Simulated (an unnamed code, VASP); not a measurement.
## Te2Mo in two plane-wave programs

One calculation is typed for both programs; each brings its own data sets. How far apart do they land? The structure shown is the end of the unnamed-code relaxation below.

Program: the unnamed code. Level of theory: plane waves, with VASP 6.6.1 beside it; PBEsol with D3(BJ). Results are calculated unless marked as measured.

### Step 1. The starting structure

The cell holds 18 atoms: 6 Mo and 12 Te. Cell: a = 3.436 Å, b = 3.436 Å, c = 100.800 Å, α = 90.0°, β = 90.0°, γ = 120.0°. Vacuum lies along c.

### Step 2. The unnamed code: relaxation, PBEsol with D3(BJ)

The unnamed code runs on its PAW soft_1 files.

This run makes the geometry at which the two programs are then compared.

Input file input.yaml:

```yaml
crystal:
  lattice:
    - [3.4357133308, 0.0, 0.0]
    - [-1.7178566654, 2.9754150246, 0.0]
    - [0.0, 0.0, 100.799998]
  atoms:
    - { symbol: Mo, position: [0.3333333333, 0.6666666667, 0.1049781376] }
    - { symbol: Te, position: [0.6666666667, 0.3333333333, 0.0869684306] }
    - { symbol: Te, position: [0.6666666667, 0.3333333333, 0.1230278232] }
    - { symbol: Mo, position: [0.6666666667, 0.3333333333, 0.1711448279] }
    - { symbol: Te, position: [0.3333333333, 0.6666666667, 0.1531398107] }
    - { symbol: Te, position: [0.3333333333, 0.6666666667, 0.1891527365] }
    - { symbol: Mo, position: [0.3333333333, 0.6666666667, 0.237275063] }
    - { symbol: Te, position: [0.6666666667, 0.3333333333, 0.2192691918] }
    - { symbol: Te, position: [0.6666666667, 0.3333333333, 0.255281219] }
    - { symbol: Mo, position: [0.6666666667, 0.3333333333, 0.3033995509] }
    - { symbol: Te, position: [0.3333333333, 0.6666666667, 0.2853933949] }
    - { symbol: Te, position: [0.3333333333, 0.6666666667, 0.3214054221] }
    - { symbol: Mo, position: [0.3333333333, 0.6666666667, 0.369529786] }
    - { symbol: Te, position: [0.6666666667, 0.3333333333, 0.3515218774] }
    - { symbol: Te, position: [0.6666666667, 0.3333333333, 0.3875348032] }
    - { symbol: Mo, position: [0.6666666667, 0.3333333333, 0.4356964763] }
    - { symbol: Te, position: [0.3333333333, 0.6666666667, 0.4176467907] }
    - { symbol: Te, position: [0.3333333333, 0.6666666667, 0.4537061833] }
  periodic: [true, true, false]
kpoints:
  mp_grid: { grid: [9, 9, 1] }
hamiltonian:
  xc: pbesol
  dispersion: d3bj
  pseudopotentials: { kind: paw, paw: { folder: soft_1 }, xc_functional: pbe }
scf:
  occupations: { method: fixed }
output:
  forces: true
  stress: true
  eigenvalues: true
relax:
  adjacent_minimum: "off"
  f_tol: 0.001
  max_steps: 60
  cell: { stress_2d_tol: 0.002 }
```

Run with:

```
> dft run input.yaml --threads 8 --pin off --max-ram 20480MiB --backend cpu --events-out ev --progress --plain --runs-dir out
```

Numbers of over 12 decimals in the logs are rounded to 6 here.

Output:

```text
Engine: dft, aarch64-unknown-linux-gnu
Pseudopotentials: kind: paw
Pseudopotential: Mo, paw, valence charge 14, recommended cutoff 420 eV (normal), soft_1/Mo.paw
Pseudopotential: Te, paw, valence charge 16, recommended cutoff 420 eV (normal), soft_1/Te.paw
Functional definition: PBEsol
  exchange = pbesol_x
  correlation = pbesol_c
Crystal: 18 atoms, lattice volume = 1030.445 Å³
Basis set: ecut = 420 eV, 20041 PW (Γ), exchange–correlation on 48×48×1350 points (8 copies of the dense FFT grid, shifted against one another)
Bands: 166, of which v1, the nominal top of the filled ones, is band 138 counted from 1 (137 counted from 0)
Symmetry: 12 space group operations
Space group: P-3m1 (ITA 164), of the structure as read, at distance tolerance 1.0e-4 Å
k-points: 12 of 81
Non-local potential: Mo, projectors of the file, l = 0: 3, l = 1: 2, l = 2: 2, l = 3: 1
Non-local potential: Te, projectors of the file, l = 0: 2, l = 1: 2, l = 2: 2, l = 3: 1
PAW form: soft (Blöchl's): semilocal exchange-correlation on the pseudo side does not see the compensation charge
PAW frozen core: Mo, regenerated for the run's functional, and the local potential with it (the file was generated under x = pbe(κ = 0.804, μ = 0.219515), c = pbe(β = 0.066725))
PAW frozen core: Te, regenerated for the run's functional, and the local potential with it (the file was generated under x = pbe(κ = 0.804, μ = 0.219515), c = pbe(β = 0.066725))
PAW one-centre angular grid: Mo, 590 points (default); XC on 64 Gauss nodes
PAW one-centre angular grid: Te, 590 points (default); XC on 64 Gauss nodes
Initial density: superposition of atomic densities (neutral atoms: chi_scale 0, normalization atom)
Initial wavefunctions: pseudopotential atomic-orbital guess
Functional: x = pbesol(κ = 0.804, μ = 0.123457), c = pbesol(β = 0.046)
SCF iter   1: F=—  HF=-112222.570270 eV  |F-HF|=—  |Δ(HF+E_count)|=         —  Δρ=3.18e-2  dr2=1.36e1  ethr=3.10e-3  ⟨swp⟩=6.9  Hψ=8128  notcnv=0  defer=270
preconditioner: auto → Resta (q_TF=auto, 2.190 Å⁻¹)  ε∞=3.3  [insulator: Δε(μ)=0.531 eV  Ē_g=7.911 eV  n_scr=184 (ndim 8)  ℏωp=12.0 eV  f_vac=0.595  ε∞_Penn≈3.3  vacuum switching on, ρ_ref=4.5e-3 e/Å³]
SCF iter   2: F=—  HF=-112219.551429 eV  |F-HF|=—  |Δ(HF+E_count)|=    3.02e0  Δρ=1.36e-2  dr2=7.40e0  ethr=3.10e-3  ⟨swp⟩=3.8  Hψ=3825  notcnv=0  defer=269
SCF iter   3: F=—  HF=-112218.827167 eV  |F-HF|=—  |Δ(HF+E_count)|=   7.24e-1  Δρ=1.10e-2  dr2=1.90e0  ethr=2.68e-3  ⟨swp⟩=3.2  Hψ=2666  notcnv=0  defer=281
SCF iter   4: F=—  HF=-112218.562744 eV  |F-HF|=—  |Δ(HF+E_count)|=   2.64e-1  Δρ=3.71e-3  dr2=1.73e-1  ethr=6.88e-4  ⟨swp⟩=3.0  Hψ=3289  notcnv=0  defer=283
SCF iter   5: F=—  HF=-112218.558143 eV  |F-HF|=—  |Δ(HF+E_count)|=   4.60e-3  Δρ=1.73e-3  dr2=2.37e-1  ethr=6.26e-5  ⟨swp⟩=4.5  Hψ=3926  notcnv=0  defer=311
SCF iter   6: F=—  HF=-112218.546624 eV  |F-HF|=—  |Δ(HF+E_count)|=   1.15e-2  Δρ=9.60e-4  dr2=6.25e-2  ethr=6.26e-5  ⟨swp⟩=4.4  Hψ=3074  notcnv=0  defer=306
SCF iter   7: F=—  HF=-112218.542233 eV  |F-HF|=—  |Δ(HF+E_count)|=   4.39e-3  Δρ=4.84e-4  dr2=5.84e-3  ethr=2.26e-5  ⟨swp⟩=3.8  Hψ=2540  notcnv=0  defer=311
SCF iter   8: F=—  HF=-112218.541477 eV  |F-HF|=—  |Δ(HF+E_count)|=   7.57e-4  Δρ=2.53e-4  dr2=3.39e-3  ethr=2.11e-6  ⟨swp⟩=3.9  Hψ=2904  notcnv=0  defer=311
SCF iter   9: F=—  HF=-112218.541387 eV  |F-HF|=—  |Δ(HF+E_count)|=   8.93e-5  Δρ=1.21e-4  dr2=1.31e-3  ethr=1.23e-6  ⟨swp⟩=3.7  Hψ=2963  notcnv=0  defer=304
SCF iter  10: F=—  HF=-112218.541290 eV  |F-HF|=—  |Δ(HF+E_count)|=   9.71e-5  Δρ=4.25e-5  dr2=5.37e-5  ethr=4.75e-7  ⟨swp⟩=3.1  Hψ=2788  notcnv=0  defer=300
SCF iter  11: F=—  HF=-112218.541220 eV  |F-HF|=—  |Δ(HF+E_count)|=   7.06e-5  Δρ=2.31e-5  dr2=1.27e-5  ethr=1.95e-8  ⟨swp⟩=3.8  Hψ=3549  notcnv=0  defer=291
SCF iter  12: F=—  HF=-112218.541224 eV  |F-HF|=—  |Δ(HF+E_count)|=   3.97e-6  Δρ=1.24e-5  dr2=8.88e-6  ethr=4.59e-9  ⟨swp⟩=3.3  Hψ=3001  notcnv=0  defer=291
SCF iter  13: F=—  HF=-112218.541224 eV  |F-HF|=—  |Δ(HF+E_count)|=   6.63e-8  Δρ=9.48e-6  dr2=3.88e-6  ethr=3.22e-9  ⟨swp⟩=2.8  Hψ=2586  notcnv=0  defer=288
SCF iter  14: F=—  HF=-112218.541223 eV  |F-HF|=—  |Δ(HF+E_count)|=   2.44e-7  Δρ=3.40e-6  dr2=4.18e-7  ethr=1.41e-9  ⟨swp⟩=2.7  Hψ=2400  notcnv=0  defer=288
SCF iter  15: F=—  HF=-112218.541224 eV  |F-HF|=—  |Δ(HF+E_count)|=   3.05e-8  Δρ=1.49e-6  dr2=1.06e-7  ethr=1.52e-10  ⟨swp⟩=3.0  Hψ=2860  notcnv=0  defer=288
SCF iter  16: F=-112218.541223 eV  HF=-112218.541224 eV  |F-HF|=4.42e-8  |Δ(HF+E_count)|=   2.16e-8  Δρ=7.28e-7  dr2=4.02e-8  ethr=3.62e-11  ⟨swp⟩=27.2  Hψ=15980  notcnv=0
SCF 1 converged in 16 iterations: F = -112218.541223 eV  dr2 = 4.02e-8
  greatest PAW one-centre occupation: 0.998 electrons in one spin orbital (limit 2), on the Mo atom at site 15 (counted from 0), in its partial waves of l = 0
[...]
k-point 1: bands = [... 134 lower, -4.7808, -4.7154, -4.6270, -4.5409, -2.2072, -2.2046, -2.1976, -2.1865, ... 24 higher]
  k-point 2: bands = [... 134 lower, -5.5345, -5.4898, -5.4174, -5.3330, -3.2870, -3.2331, -3.1295, -3.0111, ... 24 higher]
  k-point 11: bands = [... 134 lower, -5.0193, -4.9256, -4.8244, -4.7475, -3.8449, -3.6309, -3.5549, -3.5549, ... 24 higher]
  ° read free of the cell's end (the report's vacuum.weakly_bound_levels)
--- Relaxed structure (1 steps of the walk, 1 accepted, 1 SCFs on fresh bases) ---
  F+E_penalty+E_count = -112218.54122352 eV   max|allowed force component| = 4.824e-5 eV/Å   (the final SCF, on the basis selected at the relaxed cell)
  cell:  # Å, volume = 1030.4454 Å³
    - [3.435713, 0.0, 0.0]
    - [-1.717857, 2.975415, 0.0]
    - [0.0, 0.0, 100.799998]
  atoms:
    - { symbol: Mo, position: [0.333333, 0.666667, 0.104978] }
    - { symbol: Te, position: [0.666667, 0.333333, 0.086968] }
    - { symbol: Te, position: [0.666667, 0.333333, 0.123028] }
    - { symbol: Mo, position: [0.666667, 0.333333, 0.171145] }
    - { symbol: Te, position: [0.333333, 0.666667, 0.1531398107] }
    - { symbol: Te, position: [0.333333, 0.666667, 0.1891527365] }
    - { symbol: Mo, position: [0.333333, 0.666667, 0.237275] }
    - { symbol: Te, position: [0.666667, 0.333333, 0.219269] }
    - { symbol: Te, position: [0.666667, 0.333333, 0.255281219] }
    - { symbol: Mo, position: [0.666667, 0.333333, 0.303400] }
    - { symbol: Te, position: [0.333333, 0.666667, 0.2853933949] }
    - { symbol: Te, position: [0.333333, 0.666667, 0.321405] }
    - { symbol: Mo, position: [0.333333, 0.666667, 0.369530] }
    - { symbol: Te, position: [0.666667, 0.333333, 0.351522] }
    - { symbol: Te, position: [0.666667, 0.333333, 0.387535] }
    - { symbol: Mo, position: [0.666667, 0.333333, 0.435696] }
    - { symbol: Te, position: [0.333333, 0.666667, 0.417647] }
    - { symbol: Te, position: [0.333333, 0.666667, 0.453706] }
```

Run time: 2.4 min. Hardware: 8 threads of Arm Neoverse N1, shared host; peak memory 6.2 GiB.

The column dr2 measures how far the density is from self-consistency, as an energy; F and HF (Harris–Foulkes) agree once it is small.

[end of part 1 of 2]

[Lines on the potential files, build, host, timing and source positions are cut from VASP's logs without a mark.]

[Logs are printed without paths, hosts, clocks, repeated set-up lines and the standing remarks that a program may print on its own settings, such as how far it seeks lower states.]

[Hosts, paths, dates, database ids (printed as entryN), source tags and the programs' standing remarks are cut or masked in the printed files.]

[VASP runs that did not converge can be left out without a line of their own.]
